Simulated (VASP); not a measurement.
VASP runs on K$_{2}$PtC$_{2}$ (space group P-3m1) share one base input (LDA (Ceperley-Alder, Perdew-Zunger), plane waves, VASP's LDA PAW potentials (set 64)) and change the settings named in each case.

**KPOINTS**
```
Automatic mesh
0
G
6 6 5
0 0 0
```

**POSCAR**
```
K2PtC2
5.194540
  0.9891809477   0.0000000000   0.0000000000
 -0.4945904738   0.8566558348   0.0000000000
  0.0000000000   0.0000000000   1.0000000000
K Pt C
2 1 2
Cart
 -0.0000004946   0.5711041754   0.7782400000
  0.4945909684   0.2855516594   0.2217600000
  0.0000000000   0.0000000000   0.5000000000
  0.0000000000   0.0000000000   0.8778900000
  0.0000000000   0.0000000000   0.1221100000
```

**INCAR**
```
! general
SYSTEM   =  K2PtC2
PREC     =  Accurate
ENCUT    =  400
LREAL    =  F
LASPH    =  T

! electronic loop
EDIFF    =  1E-6
NELM     =  100
ALGO     =  Normal
LMAXMIX  =  6

! smearing
ISMEAR   =  -1
SIGMA    =  0.01

! ions
ISIF     =  2

! output
LWAVE    =  F
LCHARG   =  F
```

POTCAR, in this order: K_sv Pt C (LDA.64 set). Program: vasp_std.

```json
[
 {"change": "base run", "E(σ→0) (eV/atom)": "-6.0470", "pressure (GPa)": "-2.62"},
 {"change": "GGA = PS, POTCAR K_sv Pt C (PBE.64 set)", "E(σ→0) (eV/atom)": "-5.7374", "pressure (GPa)": "-0.70"},
 {"change": "GGA_COMPAT = .FALSE., LNONCOLLINEAR = .TRUE., LSORBIT = .TRUE., MAGMOM = 0.0 0.0 0.0 0.0 0.0 0.0 0.0 0.0 0.0 0.0 0.0 0.0 0.0 0.0 0.0, program vasp_ncl", "E(σ→0) (eV/atom)": "-6.1067", "pressure (GPa)": "-2.72"},
 {"change": "KPOINTS 1×1×1 Γ-centred mesh", "E(σ→0) (eV/atom)": "-6.8920", "pressure (GPa)": "-9.19"}
]
```
 Energies of different potentials or functionals have different zeros.  Unless said otherwise, spin-orbit coupling is left out, though it shifts the bands of the heavy elements here. At 400 eV the pressure can carry a Pulay error.

Left out are runs that ran out of time, are held back, or changed the cell or the kind of run, fixed moments of cells without a moment, rows past the twelfth, gaps on odd meshes, pressures of charged cells and columns that move by less than the noise.

The structure comes from a computed database's K2PtC2 entry (P-3m1); how it stands against other phases isn't given here. The cell was not relaxed at this level.
